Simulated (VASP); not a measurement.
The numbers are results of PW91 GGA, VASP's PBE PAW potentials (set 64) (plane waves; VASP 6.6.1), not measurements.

A VASP calculation is set up with these files.

INCAR:
```
SYSTEM  =  Mg2Ge
PREC  =  Accurate; ENCUT  =  520; LREAL  =  .FALSE.
LASPH  =  .TRUE.
EDIFF  =  1E-7; NELM  =  100; ALGO  =  Normal
LMAXMIX  =  4
ISMEAR  =  -5
GGA  =  91
ISIF  =  2
LWAVE  =  .FALSE.; LCHARG  =  .TRUE.; LORBIT  =  11
NEDOS  =  601
LEFG  =  .TRUE.
```

POSCAR:
```
Mg2Ge
4.5313040
  0.0000000000   0.7071067786   0.7071067786
  0.7071067786   0.0000000000   0.7071067786
  0.7071067786   0.7071067786   0.0000000000
Mg Ge
2 1
Cart
  0.3535533893   0.3535533893   0.3535533893
  1.0606601679   1.0606601679   1.0606601679
  0.7071067786   1.4142135572   0.7071067786
```

KPOINTS:
```
K-points
0
Gamma
  7 7 7
0 0 0
```

POTCAR, in this order: Mg Ge_d (PBE.64 set). Program: vasp_std.

Output of the run:

### OSZICAR
```
       N       E                     dE             d eps       ncg     rms          rms(c)
DAV:   1     0.766874329740E+02    0.76687E+02   -0.91331E+03   540   0.232E+03
DAV:   2     0.100784674133E+01   -0.75680E+02   -0.73841E+02   550   0.417E+02
DAV:   3    -0.863025226880E+01   -0.96381E+01   -0.96025E+01   670   0.100E+02
DAV:   4    -0.890325976362E+01   -0.27301E+00   -0.27291E+00   620   0.176E+01
DAV:   5    -0.890957804603E+01   -0.63183E-02   -0.63181E-02   651   0.285E+00    0.329E+00
DAV:   6    -0.848532531368E+01    0.42425E+00   -0.62135E-01   640   0.434E+00    0.170E+00
DAV:   7    -0.840332813466E+01    0.81997E-01   -0.30020E-01   635   0.388E+00    0.544E-01
DAV:   8    -0.840438616867E+01   -0.10580E-02   -0.17522E-02   640   0.236E+00    0.125E-01
DAV:   9    -0.840422230881E+01    0.16386E-03   -0.14306E-03   650   0.754E-01    0.254E-02
DAV:  10    -0.840423392329E+01   -0.11614E-04   -0.65941E-05   595   0.682E-02    0.104E-02
DAV:  11    -0.840423905478E+01   -0.51315E-05   -0.86506E-06   590   0.281E-02    0.268E-03
DAV:  12    -0.840423921114E+01   -0.15635E-06   -0.12117E-06   675   0.111E-02    0.110E-03
DAV:  13    -0.840423905986E+01    0.15128E-06   -0.88545E-08   466   0.303E-03    0.374E-04
DAV:  14    -0.840423900669E+01    0.53170E-07   -0.16894E-08   360   0.116E-03
   1 F= -.84042390E+01 E0= -.84042390E+01  d E =0.000000E+00
```

### OUTCAR
```
------------------------ aborting loop because EDIFF is reached ----------------------------------------
  FORCE on cell =-STRESS in cart. coord.  units (eV):
  Direction    XX          YY          ZZ          XY          YZ          ZX
  --------------------------------------------------------------------------------------
  Total        0.0174301      0.0174301      0.0174301     -0.0000000      0.0000000     -0.0000000
  in kB        0.4244795      0.4244795      0.4244795     -0.0000000      0.0000000     -0.0000000
  external PRESSURE =       0.4244795 kB  Pullay stress =       0.0000000 kB
  volume of cell :       65.79
      direct lattice vectors                 reciprocal lattice vectors
     0.000000000  3.204115774  3.204115774    -0.156049293  0.156049293  0.156049293
     3.204115774  0.000000000  3.204115774     0.156049293 -0.156049293  0.156049293
     3.204115774  3.204115774  0.000000000     0.156049293  0.156049293 -0.156049293
  FREE ENERGIE OF THE ION-ELECTRON SYSTEM (eV)
  ---------------------------------------------------
  free  energy   TOTEN  =        -8.4042390067 eV

  energy  without entropy=       -8.4042390067  energy(sigma->0) =       -8.40423901

 total charge

# of ion       s       p       d       tot
------------------------------------------
    1        0.181   0.136   0.023   0.339
    2        0.181   0.136   0.023   0.339
    3        1.113   1.368   9.962  12.444
--------------------------------------------------
tot          1.475   1.640  10.008  13.123

 Electric field gradients after diagonalization (V/A^2)
 (convention: |V_zz| > |V_xx| > |V_yy|)
----------------------------------------------------------------------
 ion       V_xx      V_yy      V_zz     asymmetry (V_yy - V_xx)/ V_zz
----------------------------------------------------------------------
   1       0.000     0.000    -0.000       0.000
   2       0.000     0.000    -0.000       0.000
   3       0.004     0.004    -0.008       0.000
```
(Selected blocks of OUTCAR.)

### OUTCAR
```
 val. band max:        3.4246127820   @ k =   0.0000   0.0000   0.0000

 cond. band min:       3.7458557760   @ k =   0.4286   0.4286   0.0000


 Fermi energy:         3.4638680238

 k-point     1 :       0.0000    0.0000    0.0000
  band No.  band energies     occupation
      1     -20.2657      2.00000
      2     -20.2657      2.00000
      3     -20.2657      2.00000
      4     -20.2479      2.00000
      5     -20.2479      2.00000
      6      -6.2615      2.00000
      7       3.4246      2.00000
      8       3.4246      2.00000
      9       3.4246      2.00000
     10       4.4186      0.00000
     11       6.2408      0.00000
     12       6.2408      0.00000
     13       6.2408      0.00000

 k-point     2 :       0.1429    0.0000    0.0000
  band No.  band energies     occupation
      1     -20.2656      2.00000
      2     -20.2655      2.00000
      3     -20.2655      2.00000
      4     -20.2478      2.00000
      5     -20.2478      2.00000
      6      -6.0960      2.00000
      7       1.8436      2.00000
      8       3.2300      2.00000
      9       3.2300      2.00000
     10       5.0389      0.00000
     11       6.5740      0.00000
     12       6.5740      0.00000
     13       6.8655      0.00000

 k-point     3 :       0.2857    0.0000    0.0000
  band No.  band energies     occupation
      1     -20.2655      2.00000
      2     -20.2650      2.00000
      3     -20.2650      2.00000
      4     -20.2478      2.00000
      5     -20.2478      2.00000
      6      -5.6474      2.00000
      7       0.0334      2.00000
      8       2.9116      2.00000
      9       2.9116      2.00000
     10       4.7004      0.00000
     11       6.5994      0.00000
     12       6.5994      0.00000
     13       8.4638      0.00000

 k-point     4 :       0.4286    0.0000    0.0000
  band No.  band energies     occupation
      1     -20.2655      2.00000
      2     -20.2647      2.00000
      3     -20.2647      2.00000
...
```

The compound is Mg2Ge in the antifluorite structure. It was relaxed first.
